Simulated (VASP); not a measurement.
# P2W: vacancies and antisites compared, part 2 of 7

Which native defect is cheapest in P2W, and how does that change with the growth condition? The start is a cell from a database of measured crystal structures.

VASP 6.6.1, plane waves and PAW; the level of theory is named at each step.

Still holding for the runs below: The k-mesh is coarse for a metal.

So far. Step 2 (Relaxing the host crystal): The run ended after 7 ionic steps, 0.011 eV below its first step, once forces and stress met EDIFFG = -0.02.

### 3. The perfect supercell

Level of this step: PBEsol; plane waves and PAW (W, P) (VASP).

System of this step: P2W. Symmetry: Cmc2_1, No. 36, orthorhombic system. The conventional cell has a = 3.153 Å, b = 11.123 Å, c = 4.945 Å, α = 90.00°, β = 90.00°, γ = 90.00°. W has 7 P at 2.47 to 2.49 Å nearest. Nearest to P lie 1 P at 2.16 Å and 3 W at 2.48 to 2.49 Å. Nearest to P lie 1 P at 2.16 Å and 4 W at 2.47 to 2.48 Å. Farther neighbours are not listed.

The same cell, mesh and cutoff without the defect give the energy to subtract and, in a gapped host, the band edges to count from, so that most errors cancel.

The input, INCAR:

```
SYSTEM = P2W
PREC = Normal
ENCUT = 300
EDIFF = 1E-05
NELM = 120
ISMEAR = 1
SIGMA = 0.2
LREAL = Auto
ALGO = Fast
GGA = PS
LORBIT = 11
LWAVE = .FALSE.
LCHARG = .FALSE.
KPAR = 4
NCORE = 2
```

The input, POSCAR:

```
P2W
1.0
    1.5765670832      5.5614396217      4.9446557698
    1.5765670832     -5.5614396217      4.9446557698
    9.4594024992      0.0000000000      0.0000000000
W P
12 24
Direct
    0.6574061894      0.8430688428      0.0832541613
    0.6574061894      0.8430688428      0.4165874946
    0.1574061894      0.3430688428      0.2499208280
    0.6574061894      0.8430688428      0.7499208280
    0.1574061894      0.3430688428      0.5832541613
    0.1574061894      0.3430688428      0.9165874946
    0.5930688428      0.4074061894      0.1665874946
    0.5930688428      0.4074061894      0.4999208280
    0.0930688428      0.9074061894      0.3332541613
    0.5930688428      0.4074061894      0.8332541613
    0.0930688428      0.9074061894      0.6665874946
    0.0930688428      0.9074061894      0.9999208280
    0.3529419184      0.9464204016      0.1167729467
    0.3529419184      0.9464204016      0.4501062800
    0.8529419184      0.4464204016      0.2834396133
    0.3529419184      0.9464204016      0.7834396133
    0.8529419184      0.4464204016      0.6167729467
    0.8529419184      0.4464204016      0.9501062800
    0.1964204016      0.6029419184      0.0334396133
    0.1964204016      0.6029419184      0.3667729467
    0.6964204016      0.1029419184      0.2001062800
    0.1964204016      0.6029419184      0.7001062800
    0.6964204016      0.1029419184      0.5334396133
    0.6964204016      0.1029419184      0.8667729467
    0.3789243230      0.2382383248      0.0638062254
    0.3789243230      0.2382383248      0.3971395587
    0.8789243230      0.7382383248      0.2304728920
    0.3789243230      0.2382383248      0.7304728920
    0.8789243230      0.7382383248      0.5638062254
    0.8789243230      0.7382383248      0.8971395587
    0.9882383248      0.1289243230      0.1471395587
    0.9882383248      0.1289243230      0.4804728920
    0.4882383248      0.6289243230      0.3138062254
    0.9882383248      0.1289243230      0.8138062254
    0.4882383248      0.6289243230      0.6471395587
    0.4882383248      0.6289243230      0.9804728920
```

The input, KPOINTS:

```
Automatic mesh
0
Gamma
3 3 3
0 0 0
```

The projector-augmented-wave data sets are W and P (PBE family, release 64).

On the command line:

```sh
> mpirun -np 8 vasp_std
```

Log:

```text
[banner, memory and clock lines left out]
running    8 mpi-ranks, on    1 nodes
 distrk:  each k-point on    2 cores,    4 groups
 distr:  one band on    2 cores,    1 groups

 POSCAR found type information on POSCAR W P
 POSCAR found :  2 types and      36 ions
 [... a notice as in an earlier step ...]

 LDA part: xc-table for (Slater+PW92), standard interpolation
 POSCAR, INCAR and KPOINTS ok, starting setup
 FFT: planning ... GRIDC
 FFT: planning ... GRID_SOFT
 FFT: planning ... GRID
 WAVECAR not read
 entering main loop
       N       E                     dE             d eps       ncg     rms          rms(c)
DAV:   1     0.499158159477E+03    0.49916E+03   -0.60487E+04  2300   0.955E+02
DAV:   2    -0.272245898239E+03   -0.77140E+03   -0.73971E+03  2939   0.229E+02
DAV:   3    -0.331106915693E+03   -0.58861E+02   -0.57239E+02  2952   0.621E+01
DAV:   4    -0.333092469906E+03   -0.19856E+01   -0.19576E+01  2896   0.120E+01
DAV:   5    -0.333170275746E+03   -0.77806E-01   -0.77247E-01  2984   0.213E+00    0.990E+01
RMM:   6    -0.322735962529E+03    0.10434E+02   -0.41772E+01  2670   0.125E+01    0.402E+01
RMM:   7    -0.322126888075E+03    0.60907E+00   -0.12588E+01  2853   0.761E+00    0.177E+01
RMM:   8    -0.321871238822E+03    0.25565E+00   -0.17676E+00  2610   0.337E+00    0.219E+00
RMM:   9    -0.321877398184E+03   -0.61594E-02   -0.49545E-01  2754   0.174E+00    0.220E+00
RMM:  10    -0.321881190523E+03   -0.37923E-02   -0.13350E-01  3100   0.754E-01    0.208E+00
RMM:  11    -0.321881749407E+03   -0.55888E-03   -0.19473E-02  3145   0.283E-01    0.187E+00
RMM:  12    -0.321874691225E+03    0.70582E-02   -0.30100E-02  2975   0.340E-01    0.142E+00
RMM:  13    -0.321875818031E+03   -0.11268E-02   -0.16753E-02  2972   0.228E-01    0.279E-01
RMM:  14    -0.321874943816E+03    0.87422E-03   -0.21389E-03  2625   0.113E-01    0.158E-01
RMM:  15    -0.321874797761E+03    0.14605E-03   -0.14334E-03  2665   0.660E-02    0.125E-01
RMM:  16    -0.321874802041E+03   -0.42798E-05   -0.21367E-04  2741   0.345E-02    0.431E-02
RMM:  17    -0.321874795618E+03    0.64235E-05   -0.43678E-04  3021   0.366E-02    0.397E-02
RMM:  18    -0.321874789781E+03    0.58362E-05   -0.59305E-05  2200   0.201E-02
   1 F= -.32187479E+03 E0= -.32187395E+03  d E =-.251837E-02
```

It took 38 s on 8 MPI ranks of Intel Xeon Platinum 8488C (Sapphire Rapids), shared host; peak memory 1.9 GiB.

Parts of OUTCAR (step 3):

```text
  LATTYP: Found a base centered monoclinic cell.
 ALAT       =    10.3798235919
 B/A-ratio  =     1.0715865395
 C/A-ratio  =     0.9113259407
 COS(beta)  =    -0.3037753136

 Subroutine GETGRP returns: Found  2 space group operations
 (whereof  1 operations were pure point group operations)

The static configuration has the point symmetry C_1 .
 The point group associated with its full space group is C_1h.

 Found     10 irreducible k-points:

   k-points           NKPTS =     10   k-points in BZ     NKDIM =     10   number of bands    NBANDS=    115

   dimension x,y,z NGX =    32 NGY =   32 NGZ =   40
   dimension x,y,z NGXF=    64 NGYF=   64 NGZF=   80

   ENCUT  =  300.0 eV  22.05 Ry    4.70 a.u.  10.74 10.74 13.36*2*pi/ulx,y,z

   NELECT =     192.0000    total number of electrons

 E-fermi :   9.3598

 k-point     1 :       0.0000    0.0000    0.0000
  band No.  band energies     occupation
    ...
     92       8.2760      2.00000
     93       8.2760      2.00000
     94       8.3938      2.00000
     95       9.1208      2.07064
     96       9.1208      2.07064
     97       9.6016     -0.07084
     98      10.3598     -0.00000
     99      10.3598     -0.00000
    100      10.6330     -0.00000
    101      10.6751     -0.00000
    ...

 k-point     2 :       0.3333    0.0000    0.0000
  band No.  band energies     occupation
    ...
     92       8.5184      2.00000
     93       8.6423      2.00000
     94       8.8106      2.00072
     95       8.8109      2.00072
     96       9.3619      0.98224
     97       9.7549     -0.01730
     98      10.1501     -0.00000
     99      10.1718     -0.00000
    100      10.1991     -0.00000
    101      10.2623     -0.00000
    ...

  Total       -3.3034932     -0.0214356     -1.1935345      0.0000000      0.0000000      0.1164313
  in kB      -10.1734208     -0.0660131     -3.6756028      0.0000000      0.0000000      0.3585613
  external PRESSURE =      -4.6383455 kB  Pullay stress =       0.0000000 kB

  energy-cutoff  :      300.00
  volume of cell :      520.26
      direct lattice vectors                 reciprocal lattice vectors
     1.576567083  5.561439622  4.944655770     0.000000000  0.089904779  0.101119274
     1.576567083 -5.561439622  4.944655770     0.000000000 -0.089904779  0.101119274
     9.459402499  0.000000000  0.000000000     0.105714922  0.000000000 -0.033706425

 POSITION                                       TOTAL-FORCE (eV/Angst)
 -----------------------------------------------------------------------------------
      3.15313     -1.03255      7.41933         0.001201     -0.085573      0.002078
      6.30627     -1.03255      7.41933         0.001201     -0.085573      0.002078
      3.15313     -1.03255      2.47468         0.001201     -0.085573      0.002078
      9.45940     -1.03255      7.41933         0.001201     -0.085573      0.002078
      6.30627     -1.03255      2.47468         0.001201     -0.085573      0.002078
      9.45940     -1.03255      2.47468         0.001201     -0.085573      0.002078
      3.15313      1.03255      4.94700         0.001201      0.085573      0.002078
      6.30627      1.03255      4.94700         0.001201      0.085573      0.002078
      4.72970     -4.52889      4.94700         0.001201      0.085573      0.002078
      9.45940      1.03255      4.94700         0.001201      0.085573      0.002078
      7.88284     -4.52889      4.94700         0.001201      0.085573      0.002078
     11.03597     -4.52889      4.94700         0.001201      0.085573      0.002078
      3.15313     -3.30059      6.42490         0.000945      0.002684     -0.018166
      6.30627     -3.30059      6.42490         0.000945      0.002684     -0.018166
      4.72970      2.26084      6.42490         0.000945      0.002684     -0.018166
      9.45940     -3.30059      6.42490         0.000945      0.002684     -0.018166
      7.88284      2.26084      6.42490         0.000945      0.002684     -0.018166
     11.03597      2.26084      6.42490         0.000945      0.002684     -0.018166
      1.57657     -2.26084      3.95257         0.000945     -0.002684     -0.018166
      4.72970     -2.26084      3.95257         0.000945     -0.002684     -0.018166
      3.15313      3.30059      3.95257         0.000945     -0.002684     -0.018166
      7.88284     -2.26084      3.95257         0.000945     -0.002684     -0.018166
      6.30627      3.30059      3.95257         0.000945     -0.002684     -0.018166
      9.45940      3.30059      3.95257         0.000945     -0.002684     -0.018166
      1.57657      0.78242      3.05166        -0.002146     -0.000022      0.016087
      4.72970      0.78242      3.05166        -0.002146     -0.000022      0.016087
      4.72970      0.78242      7.99631        -0.002146     -0.000022      0.016087
      7.88284      0.78242      3.05166        -0.002146     -0.000022      0.016087
      7.88284      0.78242      7.99631        -0.002146     -0.000022      0.016087
     11.03597      0.78242      7.99631        -0.002146     -0.000022      0.016087
      3.15313      4.77902      5.52398        -0.002146      0.000022      0.016087
      6.30627      4.77902      5.52398        -0.002146      0.000022      0.016087
      4.72970     -0.78242      5.52398        -0.002146      0.000022      0.016087
      9.45940      4.77902      5.52398        -0.002146      0.000022      0.016087
      7.88284     -0.78242      5.52398        -0.002146      0.000022      0.016087
     11.03597     -0.78242      5.52398        -0.002146      0.000022      0.016087
 -----------------------------------------------------------------------------------
    total drift:                               -0.062273     -0.000000      0.040526

  FREE ENERGIE OF THE ION-ELECTRON SYSTEM (eV)
  ---------------------------------------------------
  free  energy   TOTEN  =      -321.8747897814 eV

  energy  without entropy=     -321.8722714088  energy(sigma->0) =     -321.87395032

 total charge
# of ion       s       p       d       tot
------------------------------------------
    1        0.562   0.686   4.529   5.778
    2        0.562   0.686   4.529   5.778
    3        0.562   0.686   4.529   5.778
    4        0.562   0.686   4.529   5.778
    5        0.562   0.686   4.529   5.778
    6        0.562   0.686   4.529   5.778
    7        0.562   0.686   4.529   5.778
    8        0.562   0.686   4.529   5.778
    9        0.562   0.686   4.529   5.778
   10        0.562   0.686   4.529   5.778
   11        0.562   0.686   4.529   5.778
   12        0.562   0.686   4.529   5.778
   13        1.030   1.457   0.000   2.487
   14        1.030   1.457   0.000   2.487
   15        1.030   1.457   0.000   2.487
   16        1.030   1.457   0.000   2.487
   17        1.030   1.457   0.000   2.487
   18        1.030   1.457   0.000   2.487
   19        1.030   1.457   0.000   2.487
   20        1.030   1.457   0.000   2.487
   21        1.030   1.457   0.000   2.487
   22        1.030   1.457   0.000   2.487
   23        1.030   1.457   0.000   2.487
   24        1.030   1.457   0.000   2.487
   25        1.022   1.470   0.000   2.492
   26        1.022   1.470   0.000   2.492
   27        1.022   1.470   0.000   2.492
   28        1.022   1.470   0.000   2.492
   29        1.022   1.470   0.000   2.492
   30        1.022   1.470   0.000   2.492
   31        1.022   1.470   0.000   2.492
   32        1.022   1.470   0.000   2.492
   33        1.022   1.470   0.000   2.492
   34        1.022   1.470   0.000   2.492
   35        1.022   1.470   0.000   2.492
   36        1.022   1.470   0.000   2.492
--------------------------------------------------
tot         31.374  43.359  54.348 129.081

[... 7 further parts left out ...]
```

Numbers from this step:

```
electronic cycles       : 18
electrons               : 192
free energy (TOTEN)     : -321.8748 eV
energy at zero smearing : -321.8740 eV
Fermi energy            : 9.360 eV
```

Force (size) by element, in eV/Å:

| element | atoms | mean | spread (r.m.s.) | least | largest |
| --- | --- | --- | --- | --- | --- |
| W | 12 | 0.0856 | 0.0000 | 0.0856 | 0.0856 |
| P | 24 | 0.0173 | 0.0011 | 0.0162 | 0.0184 |

The atoms with the largest values:

| atom | x, y, z (Å) | force (eV/Å) |
| --- | --- | --- |
| W1 | 3.15, -1.03, 7.42 | 0.0012, -0.0856, 0.0021 |
| W2 | 6.31, -1.03, 7.42 | 0.0012, -0.0856, 0.0021 |
| W3 | 3.15, -1.03, 2.47 | 0.0012, -0.0856, 0.0021 |
| W4 | 9.46, -1.03, 7.42 | 0.0012, -0.0856, 0.0021 |
| W5 | 6.31, -1.03, 2.47 | 0.0012, -0.0856, 0.0021 |
| W6 | 9.46, -1.03, 2.47 | 0.0012, -0.0856, 0.0021 |
| W7 | 3.15, 1.03, 4.95 | 0.0012, 0.0856, 0.0021 |
| W8 | 6.31, 1.03, 4.95 | 0.0012, 0.0856, 0.0021 |

The host is treated as a metal, as its relaxation found a gap under 0.3 eV or none, and only the neutral defect is run.

(Continued in part 3 of 7.)

[Lines on the potential files, build, host, timing and source positions are cut from VASP's logs without a mark.]

[Logs are printed without paths, hosts, clocks, repeated set-up lines and the standing remarks that a program may print on its own settings, such as how far it seeks lower states.]

[Hosts, paths, dates, database ids (printed as entryN), source tags and the programs' standing remarks are cut or masked in the printed files.]

[In band tables of VASP the shares of atoms and orbitals are scaled to a sum of 1 inside the atoms' spheres.]

[Runs that stopped without an error message from VASP are left out.]
